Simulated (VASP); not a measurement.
A convergence study with VASP on CdS (zinc blende): a few settings are varied, all else stays as given below, so the limit is that of these other settings.

```
CdS
1.0
    0.00000     2.91000     2.91000
    2.91000     0.00000     2.91000
    2.91000     2.91000     0.00000
Cd S
1 1
Cartesian
  0.00000   0.00000   0.00000
  1.45500   1.45500   1.45500
```

Level of theory: PBEsol GGA, VASP's PBE PAW potentials (set 64) (plane waves; VASP). The last row used: 550 eV cut-off, 15×15×15 Γ-centred mesh, second-order Methfessel-Paxton smearing of 0.40 eV, potentials Cd S.

Gaps are read on the run's mesh, which can miss a band edge.

| setting | E (eV/atom) | pressure (GPa) | gap on the mesh (eV) | irreducible k-points |
|---|---|---|---|---|
| ISMEAR = -1, SIGMA = 0.01, 4×4×4 mesh | -3.3878 | 0.71 | 1.009 | 8 |
| ISMEAR = -1, SIGMA = 0.1, 4×4×4 mesh | -3.3878 | 0.71 | 1.010 | 8 |
| ISMEAR = 0, SIGMA = 0.01, 4×4×4 mesh | -3.3878 | 0.71 | 1.009 | 8 |
| ISMEAR = 0, SIGMA = 0.2, 4×4×4 mesh | -3.3878 | 0.71 | 1.009 | 8 |
| ISMEAR = 1, SIGMA = 0.05, 4×4×4 mesh | -3.3878 | 0.71 | 1.009 | 8 |
| ISMEAR = 1, SIGMA = 0.2, 4×4×4 mesh | -3.3877 | 0.71 | 1.009 | 8 |
| ISMEAR = 2, SIGMA = 0.05, 4×4×4 mesh | -3.3878 | 0.71 | 1.009 | 8 |
| ISMEAR = 2, SIGMA = 0.2, 4×4×4 mesh | -3.3876 | 0.71 | 1.009 | 8 |
| ISMEAR = -1, SIGMA = 0.01, 9×9×9 mesh | -3.4065 | 0.53 | 1.022 | 35 |
| ISMEAR = -1, SIGMA = 0.2, 9×9×9 mesh | -3.4061 | 0.54 | 1.023 | 35 |
| ISMEAR = 0, SIGMA = 0.01, 9×9×9 mesh | -3.4065 | 0.53 | 1.022 | 35 |
| ISMEAR = 0, SIGMA = 0.4, 9×9×9 mesh | -3.4064 | 0.53 | 1.022 | 35 |
| ISMEAR = 1, SIGMA = 0.05, 9×9×9 mesh | -3.4065 | 0.53 | 1.022 | 35 |
| ISMEAR = 1, SIGMA = 0.4, 9×9×9 mesh | -3.4065 | 0.49 | 1.023 | 35 |
| ISMEAR = 2, SIGMA = 0.05, 9×9×9 mesh | -3.4065 | 0.53 | 1.022 | 35 |
| ISMEAR = 2, SIGMA = 0.4, 9×9×9 mesh | … | 0.53 | 1.022 | 35 |
| ISMEAR = -1, SIGMA = 0.05, 15×15×15 mesh | -3.4066 | 0.53 | 1.022 | 120 |
| ISMEAR = -1, SIGMA = 0.2, 15×15×15 mesh | -3.4062 | 0.54 | 1.023 | 120 |
| ISMEAR = 0, SIGMA = 0.1, 15×15×15 mesh | -3.4066 | 0.53 | 1.022 | 120 |
| ISMEAR = 0, SIGMA = 0.4, 15×15×15 mesh | -3.4065 | 0.53 | 1.023 | 120 |
| ISMEAR = 1, SIGMA = 0.1, 15×15×15 mesh | -3.4066 | 0.53 | 1.022 | 120 |
| ISMEAR = 1, SIGMA = 0.4, 15×15×15 mesh | -3.4065 | 0.49 | 1.023 | 120 |
| ISMEAR = 2, SIGMA = 0.1, 15×15×15 mesh | -3.4066 | 0.53 | 1.022 | 120 |
| ISMEAR = 2, SIGMA = 0.4, 15×15×15 mesh | -3.4064 | 0.52 | 1.023 | 120 |

Some entries are withheld; supply them.

- ISMEAR = 2, SIGMA = 0.4, 9×9×9 mesh, E (eV/atom): -3.4063

Left out are rungs that failed or repeat a setting and relaxations that didn't move; long series are thinned to 24 rows.

The compound is CdS in the zinc blende structure, a metastable form; wurtzite is the usual one. The cell was not relaxed at this level.
